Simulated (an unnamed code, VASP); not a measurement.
# Cross-check of Mg (Mg(0001) film of 5 layers) between VASP and the unnamed code, part 2 of 3

Wanted: the spread between two codes on one cell, functional and k mesh. The cell is taken from a series of runs on this material, whose earlier steps may have relaxed, scaled, displaced or heated it; both programs get it as it stands.

VASP 6.6.1 and the unnamed code.

So far: Starting point; VASP: zone-centre phonons, PBEsol.

### Step 2. VASP: zone-centre phonons, PBEsol (continued)

Level of this step: PBEsol; plane waves and PAW (Mg) (VASP).

OUTCAR, selected parts (step 2):

```text
ion  position               nearest neighbor table
   1  0.333  0.667  0.125-   2 3.17   2 3.17   2 3.17
   2  0.667  0.333  0.183-   3 3.13   3 3.13   3 3.13   1 3.17   1 3.17   1 3.17
   3  0.333  0.667  0.240-   2 3.13   2 3.13   2 3.13   4 3.13   4 3.13   4 3.13
   4  0.667  0.333  0.297-   3 3.13   3 3.13   3 3.13   5 3.17   5 3.17   5 3.17
   5  0.333  0.667  0.355-   4 3.17   4 3.17   4 3.17

  LATTYP: Found a hexagonal cell.
 ALAT       =     3.1488280838
 C/A-ratio  =    14.2049912195

 Subroutine GETGRP returns: Found 12 space group operations
 (whereof  6 operations were pure point group operations)

The static configuration has the point symmetry C_3v.
 The point group associated with its full space group is D_3h.

 Found     12 irreducible k-points:

   k-points           NKPTS =     12   k-points in BZ     NKDIM =     12   number of bands    NBANDS=     11

   dimension x,y,z NGX =    28 NGY =   28 NGZ =  360
   dimension x,y,z NGXF=    56 NGYF=   56 NGZF=  720

   ENCUT  =  600.0 eV  44.10 Ry    6.64 a.u.   6.29  6.29 89.34*2*pi/ulx,y,z

   NELECT =      10.0000    total number of electrons

 k-points in reciprocal lattice and weights: Automatic mesh
   0.00000000  0.00000000  0.00000000       0.012
   0.11111111  0.00000000  0.00000000       0.074
   0.22222222 -0.00000000  0.00000000       0.074
   0.33333333  0.00000000  0.00000000       0.074
   0.44444444 -0.00000000  0.00000000       0.074
   0.11111111  0.11111111  0.00000000       0.074
   0.22222222  0.11111111  0.00000000       0.148
   0.33333333  0.11111111  0.00000000       0.148
   0.44444444  0.11111111  0.00000000       0.074
   0.22222222  0.22222222  0.00000000       0.074
   0.33333333  0.22222222  0.00000000       0.148
   0.33333333  0.33333333  0.00000000       0.025

 average (electrostatic) potential at core
       1 -43.5183       2 -43.2560       3 -43.1694       4 -43.2560       5 -43.5183

  Total       -0.0342529     -0.0342529     -0.0275387      0.0000000      0.0000000      0.0000000
  in kB       -0.1428858     -0.1428858     -0.1148776      0.0000000      0.0000000      0.0000000
  external PRESSURE =      -0.1335497 kB  Pullay stress =       0.0000000 kB

  energy-cutoff  :      600.00
  volume of cell :      384.08
      direct lattice vectors                 reciprocal lattice vectors
     3.148828084  0.000000000  0.000000000     0.317578468  0.183354014  0.000000000
    -1.574414042  2.726965113  0.000000000     0.000000000  0.366708028  0.000000000
     0.000000000  0.000000000 44.729075282     0.000000000  0.000000000  0.022356823

 POSITION                                       TOTAL-FORCE (eV/Angst)
 -----------------------------------------------------------------------------------
     -0.00000      1.81798      5.58406         0.000000     -0.000000      0.002651
      1.57441      0.90899      8.18518        -0.000000      0.000000     -0.000080
     -0.00000      1.81798     10.73227        -0.000000     -0.000000     -0.000000
      1.57441      0.90899     13.27936        -0.000000      0.000000      0.000080
     -0.00000      1.81798     15.88048         0.000000     -0.000000     -0.002651
 -----------------------------------------------------------------------------------
    total drift:                               -0.000000      0.000000      0.000006

 Eigenvectors and eigenvalues of the dynamical matrix
 ----------------------------------------------------

   1 f  =    7.479306 THz    46.993866 2PiTHz  249.482795 cm-1    30.931910 meV
             X         Y         Z           dx          dy          dz
     -0.000000  1.817977  5.584065    -0.000000    0.000000    0.181687
      1.574414  0.908988  8.185182     0.000000   -0.000000   -0.506253
     -0.000000  1.817977 10.732270    -0.000000    0.000000    0.649150
      1.574414  0.908988 13.279358    -0.000000    0.000000   -0.506253
     -0.000000  1.817977 15.880475     0.000000   -0.000000    0.181687

   2 f  =    5.929955 THz    37.259006 2PiTHz  197.802009 cm-1    24.524312 meV
             X         Y         Z           dx          dy          dz
     -0.000000  1.817977  5.584065    -0.000000    0.000000    0.349004
      1.574414  0.908988  8.185182     0.000000   -0.000000   -0.614977
     -0.000000  1.817977 10.732270    -0.000000    0.000000   -0.000000
      1.574414  0.908988 13.279358    -0.000000    0.000000    0.614977
     -0.000000  1.817977 15.880475     0.000000   -0.000000   -0.349004

   3 f  =    4.198579 THz    26.380453 2PiTHz  140.049537 cm-1    17.363922 meV
             X         Y         Z           dx          dy          dz
     -0.000000  1.817977  5.584065    -0.000000    0.000000    0.516725
      1.574414  0.908988  8.185182     0.000000   -0.000000   -0.209043
     -0.000000  1.817977 10.732270    -0.000000    0.000000   -0.615299
      1.574414  0.908988 13.279358     0.000000   -0.000000   -0.209043
     -0.000000  1.817977 15.880475    -0.000000    0.000000    0.516725

   4 f  =    3.699581 THz    23.245153 2PiTHz  123.404740 cm-1    15.300231 meV
             X         Y         Z           dx          dy          dz
     -0.000000  1.817977  5.584065    -0.147273   -0.000004   -0.000000
      1.574414  0.908988  8.185182     0.491408    0.000014    0.000000
     -0.000000  1.817977 10.732270    -0.688228   -0.000019    0.000000
      1.574414  0.908988 13.279358     0.491408    0.000014    0.000000
     -0.000000  1.817977 15.880475    -0.147273   -0.000004   -0.000000

   5 f  =    3.699581 THz    23.245153 2PiTHz  123.404740 cm-1    15.300231 meV
             X         Y         Z           dx          dy          dz
     -0.000000  1.817977  5.584065    -0.000004    0.147273   -0.000000
      1.574414  0.908988  8.185182     0.000014   -0.491408    0.000000
     -0.000000  1.817977 10.732270    -0.000019    0.688228    0.000000
      1.574414  0.908988 13.279358     0.000014   -0.491408   -0.000000
     -0.000000  1.817977 15.880475    -0.000004    0.147273   -0.000000

   6 f  =    3.157188 THz    19.837200 2PiTHz  105.312469 cm-1    13.057076 meV
             X         Y         Z           dx          dy          dz
     -0.000000  1.817977  5.584065    -0.353697    0.000002    0.000000
      1.574414  0.908988  8.185182     0.612290   -0.000003    0.000000
     -0.000000  1.817977 10.732270     0.000000    0.000000   -0.000000
      1.574414  0.908988 13.279358    -0.612290    0.000003   -0.000000
     -0.000000  1.817977 15.880475     0.353697   -0.000002    0.000000

   7 f  =    3.157188 THz    19.837200 2PiTHz  105.312469 cm-1    13.057076 meV
             X         Y         Z           dx          dy          dz
     -0.000000  1.817977  5.584065     0.000002    0.353697   -0.000000
      1.574414  0.908988  8.185182    -0.000003   -0.612290   -0.000000
     -0.000000  1.817977 10.732270     0.000000   -0.000000   -0.000000
      1.574414  0.908988 13.279358     0.000003    0.612290    0.000000
     -0.000000  1.817977 15.880475    -0.000002   -0.353697    0.000000

   8 f  =    2.770715 THz    17.408919 2PiTHz   92.421120 cm-1    11.458753 meV
             X         Y         Z           dx          dy          dz
     -0.000000  1.817977  5.584065    -0.000000   -0.000000   -0.614977
      1.574414  0.908988  8.185182     0.000000    0.000000   -0.349004
     -0.000000  1.817977 10.732270     0.000000    0.000000    0.000000
      1.574414  0.908988 13.279358    -0.000000   -0.000000    0.349004
     -0.000000  1.817977 15.880475    -0.000000    0.000000    0.614977

   9 f  =    2.370516 THz    14.894389 2PiTHz   79.071890 cm-1     9.803661 meV
             X         Y         Z           dx          dy          dz
     -0.000000  1.817977  5.584065     0.527873   -0.000004    0.000000
      1.574414  0.908988  8.185182    -0.241599    0.000002    0.000000
     -0.000000  1.817977 10.732270    -0.570929    0.000004    0.000000
      1.574414  0.908988 13.279358    -0.241599    0.000002    0.000000
     -0.000000  1.817977 15.880475     0.527873   -0.000004    0.000000

  10 f  =    2.370516 THz    14.894389 2PiTHz   79.071890 cm-1     9.803661 meV
             X         Y         Z           dx          dy          dz
     -0.000000  1.817977  5.584065     0.000004    0.527873   -0.000000
      1.574414  0.908988  8.185182    -0.000002   -0.241599    0.000000
     -0.000000  1.817977 10.732270    -0.000004   -0.570929    0.000000
      1.574414  0.908988 13.279358    -0.000002   -0.241599    0.000000
     -0.000000  1.817977 15.880475     0.000004    0.527873   -0.000000

  11 f  =    1.303557 THz     8.190487 2PiTHz   43.481966 cm-1     5.391074 meV
             X         Y         Z           dx          dy          dz
     -0.000000  1.817977  5.584065     0.612290   -0.000027   -0.000000
      1.574414  0.908988  8.185182     0.353697   -0.000016   -0.000000
     -0.000000  1.817977 10.732270     0.000000   -0.000000   -0.000000
      1.574414  0.908988 13.279358    -0.353697    0.000016   -0.000000
     -0.000000  1.817977 15.880475    -0.612290    0.000027   -0.000000

  12 f  =    1.303557 THz     8.190487 2PiTHz   43.481966 cm-1     5.391074 meV
             X         Y         Z           dx          dy          dz
     -0.000000  1.817977  5.584065     0.000027    0.612290    0.000000
      1.574414  0.908988  8.185182     0.000016    0.353697    0.000000
     -0.000000  1.817977 10.732270    -0.000000    0.000000    0.000000
      1.574414  0.908988 13.279358    -0.000016   -0.353697    0.000000
     -0.000000  1.817977 15.880475    -0.000027   -0.612290    0.000000

  13 f/i=    0.000137 THz     0.000860 2PiTHz    0.004565 cm-1     0.000566 meV
             X         Y         Z           dx          dy          dz
     -0.000000  1.817977  5.584065    -0.000000    0.000000   -0.447197
      1.574414  0.908988  8.185182    -0.000000    0.000000   -0.447224
     -0.000000  1.817977 10.732270    -0.000000    0.000000   -0.447226
      1.574414  0.908988 13.279358    -0.000000    0.000000   -0.447224
     -0.000000  1.817977 15.880475    -0.000000    0.000000   -0.447197

  14 f/i=    0.001717 THz     0.010789 2PiTHz    0.057276 cm-1     0.007101 meV
             X         Y         Z           dx          dy          dz
     -0.000000  1.817977  5.584065     0.386903   -0.223533   -0.000000
      1.574414  0.908988  8.185182     0.387375   -0.223806   -0.000000
     -0.000000  1.817977 10.732270     0.387600   -0.223936   -0.000000
      1.574414  0.908988 13.279358     0.387375   -0.223806   -0.000000
     -0.000000  1.817977 15.880475     0.386903   -0.223533   -0.000000

  15 f/i=    0.001717 THz     0.010789 2PiTHz    0.057276 cm-1     0.007101 meV
             X         Y         Z           dx          dy          dz
     -0.000000  1.817977  5.584065     0.223533    0.386903    0.000000
      1.574414  0.908988  8.185182     0.223806    0.387375    0.000000
     -0.000000  1.817977 10.732270     0.223936    0.387600    0.000000
      1.574414  0.908988 13.279358     0.223806    0.387375    0.000000
     -0.000000  1.817977 15.880475     0.223533    0.386903    0.000000

 ELASTIC MODULI CONTR FROM IONIC RELAXATION (kBar)
 Direction    XX          YY          ZZ          XY          YZ          ZX
 --------------------------------------------------------------------------------
 XX         -12.0900      7.8291    -19.1800      0.0000      0.0000     -0.0000
 YY           7.8291    -12.0900    -19.1800     -0.0000     -0.0000      0.0000
 ZZ         -19.1800    -19.1800   -212.3756     -0.0000     -0.0000     -0.0000
 XY           0.0000     -0.0000     -0.0000     -9.9595     -0.0000      0.0000
 YZ           0.0000     -0.0000     -0.0000     -0.0000    -52.6149      0.0000
 ZX          -0.0000      0.0000     -0.0000      0.0000      0.0000    -50.4207
 --------------------------------------------------------------------------------
```

[end of part 2 of 3]

[Lines on the potential files, build, host, timing and source positions are cut from VASP's logs without a mark.]

[Logs are printed without paths, hosts, clocks, repeated set-up lines and the standing remarks that a program may print on its own settings, such as how far it seeks lower states.]

[Hosts, paths, dates, database ids (printed as entryN), source tags and the programs' standing remarks are cut or masked in the printed files.]

[VASP runs that did not converge can be left out without a line of their own.]
